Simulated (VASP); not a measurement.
Output of a VASP run:

### OUTCAR
```
 ion  position               nearest neighbor table
   1  0.000  0.000  0.356-
   2  0.500  0.500  0.452-
   3  0.000  0.000  0.548-
   4  0.500  0.500  0.644-
   5  0.500  0.000  0.452-
   6  0.000  0.500  0.356-
   7  0.500  0.000  0.644-
   8  0.000  0.500  0.548-
  LATTYP: Found a simple orthorhombic cell.
 ALAT       =     4.7413196427
 B/A-ratio  =     1.4142134884
 C/A-ratio  =     5.2141215645
 Subroutine PRICEL returns:
 Original cell was already a primitive cell.
 Subroutine GETGRP returns: Found  8 space group operations
The static configuration has the point symmetry C_2v.
 The point group associated with its full space group is D_2h.
The dynamic configuration has the point symmetry C_2v.
 Subroutine INISYM returns: Found  8 space group operations
 Subroutine IBZKPT returns following result:
 Found      6 irreducible k-points:

 Following reciprocal coordinates:
            Coordinates               Weight
  0.000000  0.000000  0.000000      1.000000
  0.250000  0.000000  0.000000      2.000000
  0.500000  0.000000  0.000000      1.000000
  0.000000  0.333333  0.000000      2.000000
  0.250000  0.333333  0.000000      4.000000
  0.500000  0.333333  0.000000      2.000000
   k-points           NKPTS =      6   k-points in BZ     NKDIM =      6   number of bands    NBANDS=     38
   number of dos      NEDOS =    301   number of ions     NIONS =      8
   total plane-waves  NPLWV = 108864
   dimension x,y,z NGX =    24 NGY =   36 NGZ =  126
   dimension x,y,z NGXF=    48 NGYF=   72 NGZF=  252
   ions per type =               4   4
   PREC   = normal    normal or accurate (medium, high low for compatibility)
   ISTART =      0    job   : 0-new  1-cont  2-samecut
   ICHARG =      2    charge: 1-file 2-atom 10-const
   ISPIN  =      1    spin polarized calculation?
   LNONCOLLINEAR =      F non collinear calculations
   LSORBIT =      F    spin-orbit coupling
   INIWAV =      1    electr: 0-lowe 1-rand  2-diag
   ENCUT  =  400.0 eV  29.40 Ry    5.42 a.u.   7.73 10.93 40.32*2*pi/ulx,y,z
   NELM   =    100;   NELMIN=  4; NELMDL= -5     # of ELM steps
   EDIFF  = 0.1E-04   stopping-criterion for ELM
   LREAL  =      F    real-space projection
   NLSPLINE    = F    spline interpolate recip. space projectors
   LMAXMIX     =    4 max onsite mixed and CHGCAR
   VOSKOWN=      0    Vosko Wilk Nusair interpolation
   EDIFFG = -.3E-01   stopping-criterion for IOM
   NSW    =     50    number of steps for IOM
   NBLOCK =      1;   KBLOCK =     50    inner block; outer block
   IBRION =      2    ionic relax: 0-MD 1-quasi-New 2-CG
   NFREE  =      1    steps in history (QN), initial steepest desc. (CG)
   ISIF   =      2    stress and relaxation
   ISYM   =      2    0-nonsym 1-usesym 2-fastsym
   TEIN   =    0.0    initial temperature
   TEBEG  =    0.0;   TEEND  =   0.0 temperature during run
   SMASS  =  -3.00    Nose mass-parameter (am)
   PSTRESS=    0.0 pullay stress
   NELECT =      64.0000    total number of electrons
   EFERMI =   0.00;   METHOD = LEGACY
   ISMEAR =     0;   SIGMA  =   0.05  broadening in eV -4-tet -1-fermi 0-gaus
   IALGO  =     38    algorithm
   LDIAG  =      T    sub-space diagonalisation (order eigenvalues)
   IMIX   =      4    mixing-type and parameters
     AMIX     =   0.40;   BMIX     =  1.00
     AMIX_MAG =   1.60;   BMIX_MAG =  1.00
     AMIN     =   0.10
   GGA     = PE    functional components
   VOSKOWN =     0    Vosko Wilk Nusair interpolation
   LHFCALC =     F    Hartree Fock is set to
   LHFONE  =     F    Hartree Fock one center treatment
   AEXX    =    0.0000 exact exchange contribution
   IVDW    =     0    specifies the selected vdW correction
   LEPSILON=     F    determine dielectric tensor
   LRPA    =     F    only Hartree local field effects (RPA)
  energy-cutoff  :      400.00
...
```

OSZICAR:
```
...
DAV:  13    -0.240397111033E+02   -0.10731E-04   -0.15816E-06   312   0.372E-03    0.771E-04
DAV:  14    -0.240397168363E+02   -0.57330E-05   -0.65388E-07   324   0.282E-03
   4 F= -.24039717E+02 E0= -.24039717E+02  d E =-.469143E-01
       N       E                     dE             d eps       ncg     rms          rms(c)
DAV:   1    -0.240398101604E+02   -0.99057E-04   -0.76631E-01   456   0.381E+00    0.231E-01
DAV:   2    -0.240418794459E+02   -0.20693E-02   -0.23350E-02   510   0.830E-01    0.100E-01
DAV:   3    -0.240419074619E+02   -0.28016E-04   -0.10321E-03   654   0.111E-01    0.708E-02
DAV:   4    -0.240418823490E+02    0.25113E-04   -0.59417E-05   488   0.402E-02    0.445E-02
DAV:   5    -0.240418746092E+02    0.77398E-05   -0.49601E-05   428   0.360E-02
   5 F= -.24041875E+02 E0= -.24041875E+02  d E =-.215777E-02
       N       E                     dE             d eps       ncg     rms          rms(c)
DAV:   1    -0.240261745390E+02    0.15708E-01   -0.69059E+00   456   0.114E+01    0.697E-01
DAV:   2    -0.240449411367E+02   -0.18767E-01   -0.21134E-01   474   0.249E+00    0.306E-01
DAV:   3    -0.240451904234E+02   -0.24929E-03   -0.91972E-03   672   0.334E-01    0.217E-01
DAV:   4    -0.240449419418E+02    0.24848E-03   -0.56060E-04   516   0.123E-01    0.135E-01
DAV:   5    -0.240448430286E+02    0.98913E-04   -0.44516E-04   532   0.107E-01    0.497E-02
DAV:   6    -0.240448356395E+02    0.73891E-05   -0.10420E-04   616   0.498E-02    0.109E-02
DAV:   7    -0.240448313390E+02    0.43005E-05   -0.14438E-05   338   0.192E-02
   6 F= -.24044831E+02 E0= -.24044831E+02  d E =-.511450E-02
       N       E                     dE             d eps       ncg     rms          rms(c)
DAV:   1    -0.240434856106E+02    0.13500E-02   -0.93974E-01   468   0.378E+00    0.269E-01
DAV:   2    -0.240461805764E+02   -0.26950E-02   -0.30033E-02   522   0.812E-01    0.106E-01
DAV:   3    -0.240462190592E+02   -0.38483E-04   -0.10789E-03   642   0.104E-01    0.749E-02
DAV:   4    -0.240462050943E+02    0.13965E-04   -0.59045E-05   510   0.338E-02    0.484E-02
DAV:   5    -0.240462093821E+02   -0.42879E-05   -0.51827E-05   492   0.312E-02
   7 F= -.24046209E+02 E0= -.24046209E+02  d E =-.137804E-02
       N       E                     dE             d eps       ncg     rms          rms(c)
DAV:   1    -0.240232833691E+02    0.22922E-01   -0.84733E+00   456   0.114E+01    0.807E-01
DAV:   2    -0.240478672299E+02   -0.24584E-01   -0.27222E-01   522   0.244E+00    0.324E-01
DAV:   3    -0.240483125496E+02   -0.44532E-03   -0.95646E-03   676   0.311E-01    0.232E-01
DAV:   4    -0.240482043473E+02    0.10820E-03   -0.53844E-04   504   0.100E-01    0.148E-01
DAV:   5    -0.240483361569E+02   -0.13181E-03   -0.52023E-04   468   0.981E-02    0.483E-02
DAV:   6    -0.240484607709E+02   -0.12461E-03   -0.10363E-04   552   0.410E-02    0.147E-02
DAV:   7    -0.240485110659E+02   -0.50295E-04   -0.11099E-05   346   0.138E-02    0.182E-02
DAV:   8    -0.240485694264E+02   -0.58361E-04   -0.97543E-06   346   0.103E-02    0.895E-03
DAV:   9    -0.240486444245E+02   -0.74998E-04   -0.24766E-05   384   0.160E-02    0.621E-03
DAV:  10    -0.240486641259E+02   -0.19701E-04   -0.29651E-06   336   0.653E-03    0.592E-03
DAV:  11    -0.240486830319E+02   -0.18906E-04   -0.55749E-06   336   0.546E-03    0.360E-03
DAV:  12    -0.240486866671E+02   -0.36353E-05   -0.72727E-07   336   0.275E-03
   8 F= -.24048687E+02 E0= -.24048687E+02  d E =-.385533E-02
```

### OUTCAR
```
------------------------ aborting loop because EDIFF is reached ----------------------------------------
  FORCE on cell =-STRESS in cart. coord.  units (eV):
  Direction    XX          YY          ZZ          XY          YZ          ZX
  --------------------------------------------------------------------------------------
  Total        1.0974205     -2.1943007     -0.1203232      0.0000000      0.0000000      0.0000000
  in kB        2.2371227     -4.4731441     -0.2452822      0.0000000      0.0000000      0.0000000
  external PRESSURE =      -0.8271012 kB  Pullay stress =       0.0000000 kB
  volume of cell :      785.95
      direct lattice vectors                 reciprocal lattice vectors
     4.741319643  0.000000000  0.000000000     0.210911745  0.000000000  0.000000000
     0.000000000  6.705238191  0.000000000     0.000000000  0.149137133  0.000000000
     0.000000000  0.000000000 24.721816993     0.000000000  0.000000000  0.040450101
 POSITION                                       TOTAL-FORCE (eV/Angst)
 -----------------------------------------------------------------------------------
      0.00000      0.00000      8.96708         0.000000      0.000000      0.007814
      2.37066      3.35262     11.06361         0.000000      0.000000      0.000596
      0.00000      0.00000     13.65821         0.000000      0.000000     -0.000596
      2.37066      3.35262     15.75474         0.000000      0.000000     -0.007814
      2.37066      0.00000     11.15910         0.000000      0.000000      0.009980
      0.00000      3.35262      8.82352         0.000000      0.000000     -0.004605
      2.37066      0.00000     15.89830         0.000000      0.000000      0.004605
      0.00000      3.35262     13.56272         0.000000      0.000000     -0.009980
 -----------------------------------------------------------------------------------
    total drift:                                0.000000      0.000000     -0.000000
  FREE ENERGIE OF THE ION-ELECTRON SYSTEM (eV)
  ---------------------------------------------------
  free  energy   TOTEN  =       -24.0486866671 eV

  energy  without entropy=      -24.0486866671  energy(sigma->0) =      -24.04868667

 reached required accuracy - stopping structural energy minimisation
```
(Selected blocks of OUTCAR.)

### POSCAR
```
KBr(110) slab
1
    4.7413196427     0.0000000000     0.0000000000
    0.0000000000     6.7052381914    -0.0000000000
   -0.0000000000    -0.0000000000    24.7218169931
K Br
4 4
Direct
  0.0000000000   0.0000000000   0.3561600000
  0.5000000000   0.5000000000   0.4520530000
  0.0000000000   0.0000000000   0.5479470000
  0.5000000000   0.5000000000   0.6438400000
  0.5000000000   0.0000000000   0.4520530000
  0.0000000000   0.5000000000   0.3561600000
  0.5000000000   0.0000000000   0.6438400000
  0.0000000000   0.5000000000   0.5479470000
```

Q: Reconstruct the remaining input files.

A: One answer among several that fit: the input of the run itself, PBE GGA, plane waves, VASP's PBE PAW potentials (set 64).

**INCAR**
```
# general
SYSTEM  = KBr(110) slab
PREC    = Normal
ENCUT   = 400   # plane-wave cut-off (eV)
LREAL   = .FALSE.   # projection in real space or not
LASPH   = .TRUE.   # aspherical one-centre terms

# electronic loop
EDIFF   = 1E-5   # SCF stop (eV)
NELM    = 100   # most electronic steps
NELMIN  = 4
ALGO    = Normal
LMAXMIX = 4   # l cut-off of mixed one-centre charges

# smearing
ISMEAR  = 0   # Gaussian
SIGMA   = 0.05   # width (eV)

# functional
GGA     = PE   # PBE

# ions
IBRION  = 2
NSW     = 50   # most ionic steps
ISIF    = 2
EDIFFG  = -0.03   # ionic stop

# output
LWAVE   = .TRUE.
LCHARG  = .FALSE.

# other
LDIPOL  = .TRUE.
IDIPOL  = 3
DIPOL   = 0.5 0.5 0.5
```

**KPOINTS**
```
Automatic mesh
0
gamma
 4 3 1
```

POTCAR, in this order: K_sv Br (PBE.64 set). Program: vasp_std.

The cell is a thin slab with vacuum, built from KBr (rock salt): (110) face.
